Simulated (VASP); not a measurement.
# AlInSb2 (I4_1/amd) in VASP: a series of runs

AlInSb2 is run at these levels: PBEsol, r2SCAN+rVV10; tasks: single point.

Everything below comes from runs of VASP 6.6.1. Logs are shortened: lines on timing, memory, paths and dates and some standing lists are left out, and cuts for length are marked.

### 1 The cell of the first run

Symmetry: I4_1/amd, No. 141, tetragonal system. Conventional cell: a = 5.864 Å, b = 5.864 Å, c = 11.796 Å, α = 90.00°, β = 90.00°, γ = 90.00°. Al (site symmetry -4m2) has 6 Sb at 2.80 to 2.94 Å within 3.7 Å. Within 3.9 Å of In (site symmetry -4m2) lie 6 Sb at 2.94 to 3.10 Å. Within 3.7 Å of Sb (site symmetry 2mm) lie 3 Al at 2.80 to 2.94 Å and 3 In at 2.94 to 3.10 Å.

### 2 Single point, PBEsol

The input, INCAR:

```
SYSTEM = AlInSb2
ALGO = Normal
EDIFF = 1E-6
ENCUT = 500
GGA = PS
GGA_COMPAT = .False.
ISIF = 2
ISMEAR = -1
LASPH = .True.
LCHARG = .True.
LELF = .True.
LREAL = .False.
LVHAR = .True.
LWAVE = .False.
NBANDS = 36
NELM = 120
PREC = Accurate
SIGMA = 0.03
```

The input, KPOINTS:

```
k-points
0
Gamma
  6 6 6
  0 0 0
```

The input, POSCAR:

```
AlInSb2
1.0
   -2.9322491554      2.9322491554      5.8981028796
    2.9322491554     -2.9322491554      5.8981028796
    2.9322491554      2.9322491554     -5.8981028796
Al In Sb
2 2 4
Direct
    0.5000000000      0.5000000000      0.0000000000
    0.2500000000      0.7500000000      0.5000000000
    0.7500000000      0.2500000000      0.5000000000
    0.0000000000      0.0000000000      0.0000000000
    0.4876221742     -0.0123778258      0.5000000000
    0.2623778258      0.2623778258      0.0000000000
    1.0123778258      0.5123778258      0.5000000000
    0.7376221742      0.7376221742      0.0000000000
```

Potentials or basis: VASP PAW PBE potentials, release 64 (Al, In_d, Sb).

Launch:

```
$ cat potpaw_PBE.64/Al/POTCAR potpaw_PBE.64/In_d/POTCAR potpaw_PBE.64/Sb/POTCAR > POTCAR
$ mpirun -np 1 vasp_std > vasp.out
```

OUTCAR:

```text
SYSTEM = AlInSb2
   EDIFF = 1E-6
   ENCUT = 500
   GGA = PS
   ISIF = 2
   ISMEAR = -1
   LASPH = .True.
   LREAL = .False.
   NELM = 120
   PREC = Accurate

 ion  position               nearest neighbor table
   1  0.500  0.500  0.000-   6 2.80   8 2.80   7 2.94   5 2.94   7 2.94   5 2.94
   2  0.250  0.750  0.500-   5 2.80   7 2.80   6 2.94   8 2.94   6 2.94   8 2.94
   3  0.750  0.250  0.500-   6 2.94   8 2.94   6 2.94   8 2.94   7 3.10   5 3.10
   4  0.000  0.000  0.000-   7 2.94   5 2.94   7 2.94   5 2.94   6 3.10   8 3.10
   5  0.488  0.988  0.500-   2 2.80   1 2.94   4 2.94   1 2.94   4 2.94   3 3.10
   6  0.262  0.262  0.000-   1 2.80   2 2.94   3 2.94   2 2.94   3 2.94   4 3.10
   7  0.012  0.512  0.500-   2 2.80   1 2.94   4 2.94   4 2.94   1 2.94   3 3.10
   8  0.738  0.738  0.000-   1 2.80   3 2.94   2 2.94   2 2.94   3 2.94   4 3.10

  LATTYP: Found a body centered tetragonal cell.
 ALAT       =     5.8644983108
 C/A-ratio  =     2.0114603388

  Lattice vectors:

 A1 = (  -2.9322491554,   2.9322491554,   5.8981028796)
 A2 = (   2.9322491554,  -2.9322491554,   5.8981028796)
 A3 = (   2.9322491554,   2.9322491554,  -5.8981028796)

Analysis of symmetry for initial positions (statically):
=====================================================================
 Subroutine PRICEL returns:
 Original cell was already a primitive cell.

 Routine SETGRP: Setting up the symmetry group for a
 body centered tetragonal supercell.

 Subroutine GETGRP returns: Found 16 space group operations
 (whereof  8 operations were pure point group operations)
 out of a pool of 16 trial point group operations.

The static configuration has the point symmetry D_2d.
 The point group associated with its full space group is D_4h.

Analysis of symmetry for dynamics (positions and initial velocities):
=====================================================================
 Subroutine PRICEL returns:
 Original cell was already a primitive cell.

 Routine SETGRP: Setting up the symmetry group for a
 body centered tetragonal supercell.

 Subroutine GETGRP returns: Found 16 space group operations
 (whereof  8 operations were pure point group operations)
 out of a pool of 16 trial point group operations.

The dynamic configuration has the point symmetry D_2d.
 The point group associated with its full space group is D_4h.

 Subroutine INISYM returns: Found 16 space group operations
 (whereof  8 operations are pure point group operations),
[... 113 lines left out ...]
   NFREE  =      0    steps in history (QN), initial steepest desc. (CG)
   ISIF   =      2    stress and relaxation
   ISYM   =      2    0-nonsym 1-usesym 2-fastsym
   POTIM  = 0.5000    time-step for ionic-motion
   TEBEG  =    0.0;   TEEND  =   0.0 temperature during run
   PSTRESS=    0.0 pullay stress
   NELECT =      52.0000    total number of electrons
   NUPDOWN=      -1.0000    fix difference up-down
   EMIN   =  10.00;   EMAX   =-10.00  energy-range for DOS
   EFERMI =   0.00;   METHOD = LEGACY
   ISMEAR =    -1;   SIGMA  =   0.03  broadening in eV -4-tet -1-fermi 0-gaus
   EFERMI_NEDOS =   21; number of points for ismear=-14 and -15
   IALGO  =     38    algorithm
   IMIX   =      4    mixing-type and parameters
     AMIX     =   0.40;   BMIX     =  1.00
     AMIX_MAG =   1.60;   BMIX_MAG =  1.00
  volume/ion in A,a.u.               =      25.36       171.11
  Fermi-wavevector in a.u.,A,eV,Ry     =   1.039963  1.965245 14.715017  1.081523
  Thomas-Fermi vector in A             =   2.174517
   LORBIT       =      0    0 simple, 1 ext, 2 COOP (PROOUT), +10 PAW based schemes
   GGA     = PS    functional components
   LHFCALC =     F    Hartree Fock is set to
   AEXX    =    0.0000 exact exchange contribution
   IVDW    =     0    specifies the selected vdW correction
   LEPSILON=     F    determine dielectric tensor
   LRPA    =     F    only Hartree local field effects (RPA)
 non-spin polarized calculation
  energy-cutoff  :      500.00
  volume of cell :      202.85
 maximum number of plane-waves:      5194
 NGX is ok and might be reduce to    54
   NGX = 27   NGY = 27   NGZ = 27

 number of electron      52.0000006 magnetization

 Free energy of the ion-electron system (eV)
  ---------------------------------------------------
  ext. energy  EPLUGINS =         0.00000000
  ---------------------------------------------------
  free energy    TOTEN  =       -32.13564893 eV

  energy without entropy =      -32.11746214  energy(sigma->0) =      -32.12655553

 E-fermi :   7.1042     XC(G=0): -10.0298

 val. band max:        7.1019226932   @ k =  -0.3333   0.1667   0.0000
 cond. band min:       7.1082703432   @ k =  -0.3333   0.5000   0.3333
 fundamental gap:      0.0063476500
 Fermi energy:         7.1041549867

 k-point     1 :       0.0000    0.0000    0.0000
  band No.  band energies     occupation
      1      -7.4818      2.00000
      2      -7.4780      2.00000
      3      -7.4691      2.00000
      4      -7.3880      2.00000
      5      -7.3527      2.00000
      6      -7.3527      2.00000
[... 925 lines left out ...]
     35      12.0789      0.00000
     36      12.1986      0.00000

 [... further k-points ...]

------------------------ aborting loop because EDIFF is reached ----------------------------------------

  FORCE on cell =-STRESS in cart. coord.  units (eV):
  Direction    XX          YY          ZZ          XY          YZ          ZX
  --------------------------------------------------------------------------------------
  -------------------------------------------------------------------------------------
  Total        0.1362719      0.1362719      0.1981986      0.0000000      0.0000000      0.0000000
  in kB        1.0763235      1.0763235      1.5654425      0.0000000      0.0000000      0.0000000
  external PRESSURE =       1.2393632 kB  Pullay stress =       0.0000000 kB

 VOLUME and BASIS-vectors are now :
 -----------------------------------------------------------------------------
  energy-cutoff  :      500.00
  volume of cell :      202.85
      direct lattice vectors                 reciprocal lattice vectors
    -2.932249155  2.932249155  5.898102880     0.000000000  0.170517570  0.084773021
     2.932249155 -2.932249155  5.898102880     0.170517570  0.000000000  0.084773021
     2.932249155  2.932249155 -5.898102880     0.170517570  0.170517570  0.000000000

 POSITION                                       TOTAL-FORCE (eV/Angst)
 -----------------------------------------------------------------------------------
      0.00000      0.00000      5.89810        -0.000000     -0.000000      0.000000
      2.93225      0.00000      2.94905        -0.000000     -0.000000     -0.000000
      0.00000      2.93225      2.94905        -0.000000     -0.000000     -0.000000
      0.00000      0.00000      0.00000        -0.000000     -0.000000     -0.000000
      2.93225      0.00000      5.75209        -0.000000      0.000000      0.012868
      0.00000      0.00000      3.09506         0.000000     -0.000000     -0.012868
      2.93225      0.00000      0.14601        -0.000000      0.000000     -0.012868
      0.00000      0.00000      8.70114         0.000000     -0.000000      0.012868
 -----------------------------------------------------------------------------------
    total drift:                               -0.000000      0.000000      0.000000

  FREE ENERGIE OF THE ION-ELECTRON SYSTEM (eV)
  ---------------------------------------------------
  free  energy   TOTEN  =       -32.1356489270 eV

  energy  without entropy=      -32.1174621381  energy(sigma->0) =      -32.12655553
```

OSZICAR:

```text
N       E                     dE             d eps       ncg     rms          rms(c)
DAV:   1     0.389415477290E+03    0.38942E+03   -0.19941E+04  2160   0.133E+03
DAV:   2     0.912767305190E+01   -0.38029E+03   -0.36781E+03  2304   0.331E+02
DAV:   3    -0.305167525993E+02   -0.39644E+02   -0.38324E+02  2712   0.120E+02
DAV:   4    -0.323486819290E+02   -0.18319E+01   -0.18130E+01  2616   0.257E+01
DAV:   5    -0.324402968533E+02   -0.91615E-01   -0.91591E-01  3344   0.607E+00    0.649E+00
DAV:   6    -0.321699007935E+02    0.27040E+00   -0.55809E-01  2912   0.835E+00    0.376E+00
DAV:   7    -0.321407137345E+02    0.29187E-01   -0.22517E-01  3000   0.313E+00    0.941E-01
DAV:   8    -0.321357299352E+02    0.49838E-02   -0.29038E-02  2864   0.152E+00    0.535E-01
DAV:   9    -0.321356999845E+02    0.29951E-04   -0.22367E-03  2912   0.395E-01    0.147E-01
DAV:  10    -0.321356455845E+02    0.54400E-04   -0.51678E-04  3220   0.218E-01    0.805E-02
DAV:  11    -0.321356476301E+02   -0.20456E-05   -0.44696E-05  2724   0.340E-02    0.240E-02
DAV:  12    -0.321356494483E+02   -0.18182E-05   -0.89042E-06  2628   0.175E-02    0.994E-03
DAV:  13    -0.321356489270E+02    0.52128E-06   -0.81600E-07  1412   0.624E-03
   1 F= -.32135649E+02 E0= -.32126556E+02  d E =-.181868E-01
```

Run time: 4.1 min. Hardware: 1 thread of Oxide Virtual Turin-like, shared host; peak memory 0.45 GiB.

Results:

| Property | Result |
| --- | --- |
| Free energy | -32.1356 eV |
| Pressure | 0.1 GPa |
| Largest force | 0.013 eV/Å |
| Band gap on the k mesh | zero (bands 26 and 27 overlap by 1.75 eV) |

Forces on the atoms (eV/Å):
```
Al   0.000  0.000  0.000
Al   0.000  0.000  0.000
In   0.000  0.000  0.000
In   0.000  0.000  0.000
Sb   0.000  0.000  0.013
Sb   0.000  0.000 -0.013
Sb   0.000  0.000 -0.013
Sb   0.000  0.000  0.013
```

Caveat: the PAW data sets were made with another functional, which shifts forces and pressure a little; spin-orbit coupling is left out, which moves the levels of the heavy elements.

### 3 Single point, r2SCAN+rVV10

This run uses another cell than the first one, of 25.62 Å³/atom.

The input, POSCAR:

```
AlInSb2
1.0
   -2.9448816227      2.9448816227      5.9076839374
    2.9448816227     -2.9448816227      5.9076839374
    2.9448816227      2.9448816227     -5.9076839374
Al In Sb
2 2 4
Direct
    0.5000000000      0.5000000000      0.0000000000
    0.2500000000      0.7500000000      0.5000000000
    0.7500000000      0.2500000000      0.5000000000
    0.0000000000      0.0000000000      0.0000000000
    0.4873928064     -0.0126071936      0.5000000000
    0.2626071936      0.2626071936      0.0000000000
    1.0126071936      0.5126071936      0.5000000000
    0.7373928064      0.7373928064      0.0000000000
```

The input, INCAR.step1:

```
PREC     = Accurate       # precision mode
ENCUT    = 550            # plane-wave cutoff, eV
ISMEAR   = -1             # smearing method
SIGMA    = 0.03           # smearing width, eV
LREAL    = F              # projectors in reciprocal space
LASPH    = T              # aspherical terms in the spheres
NELM     = 120            # most SCF steps
NBANDS   = 36             # bands
GGA      = PE             # functional
ALGO     = Normal         # electronic algorithm
EDIFF    = 1E-5           # SCF threshold, eV
LWAVE    = T              # write WAVECAR
LCHARG   = F              # write CHGCAR
GGA_COMPAT= F
```

The input, INCAR.step2:

```
PREC     = Accurate       # precision mode
ENCUT    = 550            # plane-wave cutoff, eV
EDIFF    = 1E-6           # SCF threshold, eV
ISMEAR   = -1             # smearing method
SIGMA    = 0.03           # smearing width, eV
LREAL    = F              # projectors in reciprocal space
LASPH    = T              # aspherical terms in the spheres
NELM     = 120            # most SCF steps
ALGO     = Normal         # electronic algorithm
ISIF     = 2              # what is computed and relaxed
LWAVE    = F              # write WAVECAR
LCHARG   = F              # write CHGCAR
METAGGA  = R2SCAN         # meta-GGA
LMIXTAU  = T            
LUSE_VDW = T            
IVDW_NL  = 2            
BPARAM   = 11.95        
CPARAM   = 0.0093       
NBANDS   = 36             # bands
ISTART   = 1            
GGA_COMPAT= F
```

The input, KPOINTS:

```
regular mesh
0
Gamma
  6 6 6
```

Potentials or basis: VASP PAW PBE potentials, release 64 (Al, In_d, Sb).

Launch:

```
$ cat potpaw_PBE.64/Al/POTCAR potpaw_PBE.64/In_d/POTCAR potpaw_PBE.64/Sb/POTCAR > POTCAR
$ cp INCAR.step1 INCAR
$ mpirun -np 1 vasp_std > vasp.out
$ cp INCAR.step2 INCAR
$ mpirun -np 1 vasp_std > vasp.out
```

It took 22 min on 1 thread of Oxide Virtual Turin-like, shared host; peak memory 1.2 GiB.

It converged, with:

- Free energy: -159.8907 eV
- Pressure: 0.3 GPa
- Band gap on the k mesh: zero (bands 26 and 27 overlap by 1.89 eV)

Levels at points of the mesh, in eV from the Fermi level:
| k point | band 23 | band 24 | band 25 | band 26 | band 27 | band 28 | band 29 | band 30 |
| --- | --- | --- | --- | --- | --- | --- | --- | --- |
| (0.00, 0.00, 0.00) | -2.44 | -2.44 | -0.02 | 0.10 | 0.10 | 1.05 | 2.40 | 2.53 |
| (0.50, 0.00, 0.00) | -2.05 | -1.80 | -0.54 | -0.49 | 1.04 | 1.50 | 1.70 | 2.43 |
| (0.50, 0.50, 0.00) | 0.11 | 0.11 | 0.36 | 0.36 | 1.76 | 1.76 | 2.50 | 2.50 |
| (0.50, 0.50, 0.50) | -2.43 | -2.43 | -1.52 | -1.52 | -1.41 | -1.41 | 0.40 | 0.40 |

Caveat: the PAW data sets were made with another functional, which shifts forces and pressure a little; spin-orbit coupling is left out, which moves the levels of the heavy elements.
